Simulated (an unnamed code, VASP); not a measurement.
**Cross-check of TiGe between VASP and the unnamed code**

Wanted: the spread between two codes on one cell, functional and k mesh. The cell is generated by rule, not measured, and may not be a known phase. Of the first pair: The two relaxations start from unlike cells of this crystal (the structure described is the unnamed code's start), so only their ends are compared.

Main program and level: unnamed code; plane waves, with VASP 6.6.1 beside it; PBE.

**1. Set-up**

The structure is cubic, space group F-43m (No. 216). Conventional cell: a = 5.655 Å, b = 5.655 Å, c = 5.655 Å, α = 90.00°, β = 90.00°, γ = 90.00°. Nearest to Ti lie 4 Ge at 2.45 Å. Nearest to Ge lie 4 Ti at 2.45 Å. Farther neighbours are not listed.

As a file:

```xyz
2
Lattice="0.0000 2.8275 2.8275 2.8275 0.0000 2.8275 2.8275 2.8275 0.0000" Properties=species:S:1:pos:R:3 pbc="T T T"
Ti    0.0000    0.0000    0.0000
Ge    1.4138    1.4138    1.4138
```

**2. VASP: relaxation of cell and atoms, PBE, pair 1**

The relaxed volume is the usual yardstick between codes: in a stiff, nearly cubic crystal its relative difference is about their pressure difference at one cell divided by the bulk modulus.

Lines of VASP's logs that name or quote its potential files are left out.

Input file INCAR:

```
SYSTEM = TiGe
PREC = Accurate
ENCUT = 500
EDIFF = 1E-07
NELM = 120
ISMEAR = 0
SIGMA = 0.01
LREAL = .FALSE.
ALGO = Normal
GGA = PE
NBANDS = 19
LASPH = .TRUE.
LORBIT = 11
LWAVE = .FALSE.
LCHARG = .FALSE.
ISIF = 3
IBRION = 2
NSW = 80
EDIFFG = -0.005
GGA_COMPAT = .FALSE.
NELMIN = 4
EFERMI = MIDGAP
KPAR = 2
```

Input file POSCAR:

```
TiGe
1.0
    0.0000000000      2.9211088889      2.9211088889
    2.9211088889      0.0000000000      2.9211088889
    2.9211088889      2.9211088889      0.0000000000
Ti Ge
1 1
Direct
    0.0000000000      0.0000000000      0.0000000000
    0.2500000000      0.2500000000      0.2500000000
```

Input file KPOINTS:

```
Automatic mesh
0
Gamma
10 10 10
0 0 0
```

The projector-augmented-wave data sets are Ti_sv and Ge_d (PBE family, release 64).

Started as:

```console
mpirun -np 2 vasp_std
```

Numbers of over 12 decimals in the logs are rounded to 6 here.

What it wrote:

```text
[banner, memory and clock lines left out]
running    2 mpi-ranks, on    1 nodes
 distrk:  each k-point on    1 cores,    2 groups
 distr:  one band on    1 cores,    1 groups

 POSCAR found type information on POSCAR TiGe
 POSCAR found :  2 types and       2 ions
 LDA part: xc-table for (Slater+PW92), standard interpolation
 POSCAR, INCAR and KPOINTS ok, starting setup
 FFT: planning ... GRIDC
 FFT: planning ... GRID_SOFT
 FFT: planning ... GRID
 WAVECAR not read
 entering main loop
       N       E                     dE             d eps       ncg     rms          rms(c)
DAV:   1     0.218912612929E+03    0.21891E+03   -0.13557E+04  1889   0.279E+03
DAV:   2     0.138092642639E+02   -0.20510E+03   -0.20145E+03  1792   0.571E+02
DAV:   3    -0.125580174014E+02   -0.26367E+02   -0.25959E+02  2038   0.152E+02
DAV:   4    -0.143136778792E+02   -0.17557E+01   -0.17509E+01  2766   0.359E+01
DAV:   5    -0.143533009293E+02   -0.39623E-01   -0.39617E-01  2107   0.467E+00    0.104E+01
DAV:   6    -0.121689360803E+02    0.21844E+01   -0.19401E+01  2095   0.374E+01    0.739E+00
DAV:   7    -0.115744201321E+02    0.59452E+00   -0.70917E+00  1997   0.220E+01    0.276E+00
DAV:   8    -0.115252045706E+02    0.49216E-01   -0.69397E-01  1893   0.735E+00    0.133E+00
DAV:   9    -0.115171871545E+02    0.80174E-02   -0.73053E-02  2176   0.262E+00    0.634E-01
DAV:  10    -0.115117668518E+02    0.54203E-02   -0.36470E-02  2068   0.151E+00    0.140E-01
DAV:  11    -0.115114544255E+02    0.31243E-03   -0.30227E-03  1974   0.591E-01    0.542E-02
DAV:  12    -0.115114583108E+02   -0.38854E-05   -0.16710E-04  2092   0.114E-01    0.169E-02
DAV:  13    -0.115114533972E+02    0.49137E-05   -0.29838E-05  2061   0.539E-02    0.302E-03
DAV:  14    -0.115114538527E+02   -0.45557E-06   -0.12661E-06  2143   0.109E-02    0.208E-03
DAV:  15    -0.115114538362E+02    0.16499E-07   -0.65788E-08  1298   0.285E-03
   1 F= -.11511454E+02 E0= -.11511454E+02  d E =-.115115E+02
 curvature:   0.00 expect dE= 0.000E+00 dE for cont linesearch  0.000E+00
 trial: gam= 0.00000 g(F)=  0.254E-46 g(S)=  0.573E-04 ort = 0.000E+00 (trialstep = 0.100E+01)
 search vector abs. value=  0.573E-04
 bond charge predicted
       N       E                     dE             d eps       ncg     rms          rms(c)
DAV:   1    -0.115131589486E+02   -0.17051E-02   -0.25605E-02  2341   0.233E+00    0.316E-01
DAV:   2    -0.115122210211E+02    0.93793E-03   -0.10514E-02  1956   0.103E+00    0.161E-01
DAV:   3    -0.115115721247E+02    0.64890E-03   -0.25153E-03  1923   0.477E-01    0.700E-02
DAV:   4    -0.115114802037E+02    0.91921E-04   -0.40884E-04  2723   0.183E-01    0.261E-02
DAV:   5    -0.115114808010E+02   -0.59731E-06   -0.38289E-05  2338   0.555E-02    0.212E-02
DAV:   6    -0.115114832452E+02   -0.24443E-05   -0.15151E-05  2660   0.279E-02    0.982E-03
DAV:   7    -0.115114815531E+02    0.16921E-05   -0.59243E-06  2197   0.295E-02    0.159E-03
DAV:   8    -0.115114816166E+02   -0.63428E-07   -0.58879E-07  2184   0.439E-03
   2 F= -.11511482E+02 E0= -.11511482E+02  d E =-.277803E-04
 trial-energy change:   -0.000028  1 .order   -0.000026   -0.000057    0.000006
 step:   0.9210(harm=  0.9068)  dis= 0.00000  next Energy=   -11.511482 (dE=-0.280E-04)
 reached required accuracy - stopping structural energy minimisation
```

OUTCAR, selected parts (step 2):

```text
ion  position               nearest neighbor table
   1  0.000  0.000  0.000-   2 2.53   2 2.53   2 2.53   2 2.53
   2  0.250  0.250  0.250-   1 2.53   1 2.53   1 2.53   1 2.53

  LATTYP: Found a face centered cubic cell.
 ALAT       =     5.8422177778

 Subroutine GETGRP returns: Found 24 space group operations
 (whereof 24 operations were pure point group operations)

The static configuration has the point symmetry T_d .

 Found     47 irreducible k-points:

   k-points           NKPTS =     47   k-points in BZ     NKDIM =     47   number of bands    NBANDS=     19

   dimension x,y,z NGX =    30 NGY =   30 NGZ =   30
   dimension x,y,z NGXF=    60 NGYF=   60 NGZF=   60

   ENCUT  =  500.0 eV  36.75 Ry    6.06 a.u.   7.53  7.53  7.53*2*pi/ulx,y,z

   NELECT =      26.0000    total number of electrons

 k-points in reciprocal lattice and weights: Automatic mesh
   0.00000000  0.00000000  0.00000000       0.001
   0.10000000  0.00000000  0.00000000       0.008
   0.20000000  0.00000000  0.00000000       0.008
   0.30000000  0.00000000  0.00000000       0.008
   0.40000000  0.00000000  0.00000000       0.008
   0.50000000  0.00000000  0.00000000       0.004
   0.10000000  0.10000000  0.00000000       0.006
   0.20000000  0.10000000  0.00000000       0.024
   0.30000000  0.10000000  0.00000000       0.024
[...]
-0.30000000  0.40000000  0.20000000       0.024
  -0.30000000  0.50000000  0.20000000       0.012

 average (electrostatic) potential at core
       1 -77.4291       2 -73.9083

 E-fermi :   3.7869

 k-point     1 :       0.0000    0.0000    0.0000
  band No.  band energies     occupation
    ...
      9     -19.2729      2.00000
     10      -4.9115      2.00000
     11       2.7280      2.00000
     12       2.7280      2.00000
     13       2.7280      2.00000
     14       4.7609      0.00000
     15       4.7609      0.00000
     16       8.5167      0.00000
     17       9.8041      0.00000
     18       9.8041      0.00000
    ...

 k-point     2 :       0.1000    0.0000    0.0000
  band No.  band energies     occupation
    ...
      9     -19.2728      2.00000
     10      -4.8155      2.00000
     11       2.5653      2.00000
     12       2.7651      2.00000
     13       2.7651      2.00000
     14       4.7389      0.00000
     15       4.7389      0.00000
     16       8.3153      0.00000
     17       9.5397      0.00000
     18       9.5701      0.00000
    ...

 k-point     3 :       0.2000    0.0000    0.0000
  band No.  band energies     occupation
    ...
      9     -19.2724      2.00000
     10      -4.5460      2.00000
     11       2.1652      2.00000
     12       2.8542      2.00000
     13       2.8542      2.00000
     14       4.7105      0.00000
     15       4.7105      0.00000
     16       7.3137      0.00000
     17       9.0672      0.00000
     18       9.0672      0.00000
    ...

  Total       -0.0028929     -0.0028929     -0.0028929      0.0000000      0.0000000     -0.0000000
  in kB       -0.0927862     -0.0927862     -0.0927862      0.0000000      0.0000000     -0.0000000
  external PRESSURE =      -0.0927862 kB  Pullay stress =       0.0000000 kB

  energy-cutoff  :      500.00
  volume of cell :       49.95
      direct lattice vectors                 reciprocal lattice vectors
    -0.000000000  2.923092420  2.923092420    -0.171051725  0.171051725  0.171051725
     2.923092420  0.000000000  2.923092420     0.171051725 -0.171051725  0.171051725
     2.923092420  2.923092420 -0.000000000     0.171051725  0.171051725 -0.171051725

 POSITION                                       TOTAL-FORCE (eV/Angst)
 -----------------------------------------------------------------------------------
      0.00000      0.00000      0.00000        -0.000000     -0.000000     -0.000000
      1.46155      1.46155      1.46155         0.000000      0.000000      0.000000
 -----------------------------------------------------------------------------------
    total drift:                               -0.000000     -0.000000     -0.000000

  FREE ENERGIE OF THE ION-ELECTRON SYSTEM (eV)
  ---------------------------------------------------
  free  energy   TOTEN  =       -11.5114816166 eV

  energy  without entropy=      -11.5114816166  energy(sigma->0) =      -11.51148162

 reached required accuracy - stopping structural energy minimisation

 total charge
# of ion       s       p       d       tot
------------------------------------------
    1        2.196   6.082   1.871  10.149
    2        1.175   1.374   9.968  12.517
--------------------------------------------------
tot          3.371   7.456  11.839  22.666

[... 3 further parts left out ...]
```

The run keeps the 24 symmetry operations of its start, so it cannot find a distortion of lower symmetry.

**3. The unnamed code: relaxation of cell and atoms, PBE, pair 1**

The unnamed code runs on its default PAW (the set named soft_2) files.

Its own start cell and the same functional, mesh and smearing now go to the unnamed code, which takes its cutoff from its data sets.

Input file input.yaml:

```yaml
crystal:
  lattice:
    - [0.0, 2.82752, 2.82752]
    - [2.82752, 0.0, 2.82752]
    - [2.82752, 2.82752, 0.0]
  atoms:
    - { symbol: Ti, position: [0.0, 0.0, 0.0] }
    - { symbol: Ge, position: [0.25, 0.25, 0.25] }
kpoints:
  mp_grid: { grid: [10, 10, 10] }
hamiltonian:
  xc: pbe
scf:
  occupations: { method: gaussian, width: 0.01 }
output:
  forces: true
  stress: true
  eigenvalues: true
  write_density: true
  write_potential: true
  elf: true
  volumetric_format: npy
relax:
  adjacent_minimum: "off"
  f_tol: 0.005
  max_steps: 80
  cell: { stress_tol: 0.05 }
```

Started as:

```console
dft run input.yaml --threads 4 --pin off --max-ram 7168MiB --backend cpu --events-out ev --progress --plain --runs-dir out
```

What it wrote:

```text
Engine: dft, aarch64-unknown-linux-gnu
Pseudopotentials: kind: paw
Pseudopotential: Ti, paw, valence charge 12, recommended cutoff 420 eV (normal), Ti.paw
Pseudopotential: Ge, paw, valence charge 14, recommended cutoff 420 eV (normal), Ge.paw
Functional definition: PBE
  parameter kappa = 0.804
  parameter beta = 0.066725
  exchange = pbe_x(kappa = kappa, mu = beta*pi^2/3)
  correlation = pbe_c(beta = beta)
Crystal: 2 atoms, lattice volume = 45.211 Å³
Basis set: ecut = 420 eV, 893 PW (Γ), exchange–correlation on 54×54×54 points (8 copies of the dense FFT grid, shifted against one another)
Bands: 17, of which v1, the nominal top of the filled ones, is band 13 counted from 1 (12 counted from 0)
Symmetry: 24 space group operations
Space group: F-43m (ITA 216), of the structure as read, at distance tolerance 3.6e-5 Å
k-points: 47 of 1000 (time reversal used)
Non-local potential: Ti, projectors of the file, l = 0: 3, l = 1: 2, l = 2: 3, l = 3: 1
Non-local potential: Ge, projectors of the file, l = 0: 2, l = 1: 2, l = 2: 3, l = 3: 1
PAW form: soft (Blöchl's): semilocal exchange-correlation on the pseudo side does not see the compensation charge
PAW one-centre angular grid: Ti, 590 points (default); XC on 64 Gauss nodes
PAW one-centre angular grid: Ge, 590 points (default); XC on 64 Gauss nodes
Initial density: superposition of atomic densities (neutral atoms: chi_scale 0, normalization atom), corrected by the library's trained network
Initial wavefunctions: pseudopotential atomic-orbital guess
Functional: x = pbe(κ = 0.804, μ = 0.219515), c = pbe(β = 0.066725)
SCF iter   1: F=—  HF=-6793.714213 eV  |F-HF|=—  |Δ(HF+E_count)|=         —  Δρ=6.19e-3  dr2=2.43e-2  ethr=1.77e-3  ⟨swp⟩=5.5  Hψ=3510  notcnv=0
preconditioner: auto → none  [insulator: Δε(μ)=0.139 eV  Ē_g=16.106 eV  σ=0.010 eV  W_gap=1.00  n_scr=14 (ndim 8)  ℏωp=23.4 eV  f_vac=0.001  D(μ)=0.00/eV (n_scr^D=0)  ε∞_Penn≈3.1]
SCF iter   2: F=—  HF=-6793.711363 eV  |F-HF|=—  |Δ(HF+E_count)|=   2.85e-3  Δρ=2.48e-3  dr2=2.91e-3  ethr=9.33e-5  ⟨swp⟩=2.0  Hψ=1363  notcnv=0
SCF iter   3: F=—  HF=-6793.711376 eV  |F-HF|=—  |Δ(HF+E_count)|=   1.29e-5  Δρ=4.14e-4  dr2=3.22e-5  ethr=1.12e-5  ⟨swp⟩=2.0  Hψ=1170  notcnv=0
SCF iter   4: F=—  HF=-6793.711382 eV  |F-HF|=—  |Δ(HF+E_count)|=   6.22e-6  Δρ=1.38e-4  dr2=4.35e-6  ethr=1.24e-7  ⟨swp⟩=2.0  Hψ=1222  notcnv=0
iter 5 did not close the SCF: its close was put off for the readings that it lacked (scf_convergence_deferred on its scf_iter line)
SCF iter   5: F=-6793.711385 eV  HF=-6793.711385 eV  |F-HF|=8.93e-8  |Δ(HF+E_count)|=   2.87e-6  Δρ=1.85e-5  dr2=7.17e-8  ethr=1.67e-8  ⟨swp⟩=2.0  Hψ=1222  notcnv=0
SCF iter   6: F=-6793.711385 eV  HF=-6793.711385 eV  |F-HF|=2.88e-9  |Δ(HF+E_count)|=   1.26e-7  Δρ=3.03e-6  dr2=2.84e-9  ethr=2.76e-10  ⟨swp⟩=5.0  Hψ=4448  notcnv=0
SCF 1 converged in 6 iterations: F = -6793.711385 eV  dr2 = 2.84e-9
  greatest PAW one-centre occupation: 0.999 electrons in one spin orbital (limit 2), on the Ti atom at site 0 (counted from 0), in its partial waves of l = 0
relax step   1: F+E_penalty+E_count = -6793.71138484 eV  Δ(F+E_penalty+E_count) = +0.000e0 eV  max|allowed force component| = 9.252e-17 eV/Å  Δτ_max = 0.0000 Å  P = +7.286 GPa  Ω = 45.211 Å³  (6 SCF iters, dr2 threshold 1.00e-7 eV, accepted)
[...]
relax step   3: F+E_penalty+E_count = -6793.81011235 eV  Δ(F+E_penalty+E_count) = -1.981e-3 eV  max|allowed force component| = 1.759e-16 eV/Å  Δτ_max = 0.0000 Å  P = +0.109 GPa  Ω = 49.837 Å³  energy of the carried Pulay correction = -4.877e-4 eV  (6 SCF iters, dr2 threshold 2.00e-7 eV, accepted)
[...]
relax step   4: F+E_penalty+E_count = -6793.81013379 eV  Δ(F+E_penalty+E_count) = -2.143e-5 eV  max|allowed force component| = 1.477e-16 eV/Å  Δτ_max = 0.0000 Å  P = +0.002 GPa  Ω = 49.923 Å³  energy of the carried Pulay correction = -4.964e-4 eV  (6 SCF iters, accepted)
[...]
relax step   5: F+E_penalty+E_count = -6793.81085219 eV  Δ(F+E_penalty+E_count) = -7.184e-4 eV  max|allowed force component| = 1.887e-16 eV/Å  Δτ_max = 0.0000 Å  P = +0.031 GPa  Ω = 49.923 Å³  stress off target by 3.13e-2 GPa  SCF on the basis re-selected at this cell (its energy is not comparable with the rows above)  (9 SCF iters)
basis re-selected at this cell: Δ(F+E_penalty+E_count) = -7.184e-4 eV, ΔP = +0.029 GPa vs the last step (what re-selecting the basis moved, of the pressure what is left beyond the Pulay correction that the steps carried, after the strain that the cell walked since its last selection, with what the two solves' SCF thresholds leave and, on support functions, any second-order correction that the steps lacked; it is no measure of the basis error at this ecutwfc). The dense FFT grid was sized anew with the basis: this SCF ran on 30×30×30 points, the steps before it on 27×27×27, so part of this shift can come from that change (see relax.cell in the input reference). [rest of the remark cut]
SCF converged after 9 iterations
Free energy (F): -6793.810852 eV
Harris-Foulkes:  -6793.810852 eV  (|F-HF|=9.09e-13)
Internal energy: -6793.810852 eV  (E = F + TS)
E sigma→0 (E₀):  -6793.810852 eV
Fermi energy:    7.157478 eV
--- Per-component energies (eV) ---
  E_band       = -381.370462
  E_kinetic    = 381.754947
  E_local      = -3700.982280  (includes V_loc(G=0)·N_el)
  E_nonlocal   = 426.752739
  E_hartree    = 1588.923758
  E_xc         = -171.851610
  E_vxc        = -184.838447  (∫ρ·V_xc dr)
  E_paw        = -3066.337502  (= ΣΔE_a)
  E_vpaw       = -481.905434  (= ΣTr[D̂ρ^β])
  E_aug_tail   = 0.000428  (compensation charges beyond the density's cutoff)
  E_ewald      = -2252.071332
  E_smearing   = -0.000000  (= −TS)
  E_closure    = -0.000000  (closes the sum)
  Σ components = -6793.810852   (vs F -6793.810852, Δ=0.00e0)
--- Forces (eV/Å), atoms counted from 1 ---
  atom   1  Ti    -0.00000000    -0.00000000    -0.00000000
  atom   2  Ge     0.00000000     0.00000000     0.00000000
  max |Σ_I F_I| component: 3.63e-16 eV/Å
--- Stress (GPa, compression-positive) ---
        0.031311      -0.000000      -0.000000
       -0.000000       0.031311      -0.000000
       -0.000000      -0.000000       0.031311
  P = ⅓ Tr σ = 0.0313 GPa (0.313 kbar)
--- Band table (eV; the first three rows and the last of 47) ---
  k-point 0: bands = [... 9 lower, -1.5431, 6.0976, 6.0976, 6.0976, 8.1349, 8.1349, 11.8894, 13.1862]
  k-point 1: bands = [... 9 lower, -1.4469, 5.9347, 6.1348, 6.1348, 8.1128, 8.1128, 11.6920, 12.9144]
  k-point 2: bands = [... 9 lower, -1.1770, 5.5342, 6.2241, 6.2241, 8.0843, 8.0843, 10.6918, 12.4465]
  k-point 46: bands = [... 9 lower, 0.1606, 5.0610, 5.9479, 6.8966, 7.2909, 8.1489, 8.5869, 9.0698]
--- Relaxed structure (4 steps of the walk, 4 accepted, 1 SCFs on fresh bases) ---
  F+E_penalty+E_count = -6793.81085219 eV   max|allowed force component| = 1.887e-16 eV/Å   (the final SCF, on the basis selected at the relaxed cell)
  cell:  # Å, volume = 49.9234 Å³
    - [0, 2.922523, 2.922523]
    - [2.922523, 0, 2.922523]
    - [2.922523, 2.922523, 0]
  atoms:
    - { symbol: Ti, position: [0, 0, 0] }
    - { symbol: Ge, position: [0.25, 0.25, 0.25] }
```

Run time: 11 s. Hardware: 4 threads of Arm Neoverse N1, shared host.

In the SCF lines HF is the Harris–Foulkes energy and dr2 the Hartree energy of the density residual, in eV; the loop may stop once dr2 is under the threshold and the program's other checks hold. Hψ counts applications of the Hamiltonian.

**4. Differences**

Known differences besides the potentials themselves: the cutoff is 420 eV in the unnamed code and 500 eV in VASP; the unnamed code adds a Pulay correction to the stress that steers its cell, VASP none. Total energies have different zeros and are not compared.

Both answers:

| quantity | unnamed code | VASP | difference |
| --- | --- | --- | --- |
| volume (Å³) | 49.92 | 49.95 | -0.06 % |
| edge a after relaxation, in the typed setting (Å) | 4.133 | 4.134 | -0.02 % |

**5. The unnamed code: relaxation of cell and atoms, PBE, pair 2**

The relaxed volume is the usual yardstick between codes: in a stiff, nearly cubic crystal its relative difference is about their pressure difference at one cell divided by the bulk modulus. This pair takes another cell of the material, with 8 atoms against 2 for the pair before.

The cell is taken from a series of runs on this material, whose earlier steps may have relaxed, scaled, displaced or heated it; both programs get it as it stands.

Input file input.yaml:

```yaml
crystal:
  lattice:
    - [-2.631344113, 2.631344113, 5.4356469572]
    - [2.631344113, -2.631344113, 5.4356469572]
    - [2.631344113, 2.631344113, -5.4356469572]
  atoms:
    - { symbol: Ti, position: [0.1512274406, 0.1512274406, 0.6486881234] }
    - { symbol: Ti, position: [0.5025393172, 0.5025393172, 0.3513118766] }
    - { symbol: Ti, position: [0.4974606828, 0.8487725594, 0.0] }
    - { symbol: Ti, position: [0.8487725594, 0.4974606828, 0.0] }
    - { symbol: Ge, position: [0.5, 0.0, 0.5] }
    - { symbol: Ge, position: [0.0, 0.5, 0.5] }
    - { symbol: Ge, position: [0.8841454616, 0.8841454616, 0.0] }
    - { symbol: Ge, position: [0.1158545384, 0.1158545384, 0.0] }
kpoints:
  mp_grid: { grid: [8, 8, 8] }
hamiltonian:
  xc: pbe
scf:
  occupations: { method: gaussian, width: 0.01 }
output:
  forces: true
  stress: true
  eigenvalues: true
relax:
  adjacent_minimum: "off"
  f_tol: 0.001
  max_steps: 60
  cell: { stress_tol: 0.01 }
```

What it wrote:

```text
[...]
Crystal: 8 atoms, lattice volume = 150.545 Å³
Basis set: ecut = 420 eV, 2931 PW (Γ), exchange–correlation on 90×90×90 points (8 copies of the dense FFT grid, shifted against one another)
Bands: 63, of which v1, the nominal top of the filled ones, is band 52 counted from 1 (51 counted from 0)
Symmetry: 8 space group operations
[...]
k-points: 59 of 512 (time reversal used)
[...]
- [2.637353, 2.637353, -5.416267]
  atoms:
    - { symbol: Ti, position: [0.152321, 0.152321, 0.649055] }
    - { symbol: Ti, position: [0.503267, 0.503267, 0.350945] }
    - { symbol: Ti, position: [0.496733, 0.847679, 0.0] }
    - { symbol: Ti, position: [0.847679, 0.496733, 0.0] }
    - { symbol: Ge, position: [0.500000, 0, 0.500000] }
    - { symbol: Ge, position: [0, 0.500000, 0.500000] }
    - { symbol: Ge, position: [0.883907, 0.883907, 0] }
    - { symbol: Ge, position: [0.116093, 0.116093, 0] }
[key lines of the parts left out:]
SCF converged after 11 iterations
Free energy (F): -27177.227764 eV
Fermi energy:    11.267786 eV
P = ⅓ Tr σ = -0.0018 GPa (-0.018 kbar)
```

Elapsed: 2.6 min, on 4 threads of Arm Neoverse N1, shared host.

[end of part 1 of 2]

[Lines on the potential files, build, host, timing and source positions are cut from VASP's logs without a mark.]

[Logs are printed without paths, hosts, clocks, repeated set-up lines and the standing remarks that a program may print on its own settings, such as how far it seeks lower states.]

[Hosts, paths, dates, database ids (printed as entryN), source tags and the programs' standing remarks are cut or masked in the printed files.]

[VASP runs that did not converge can be left out without a line of their own.]
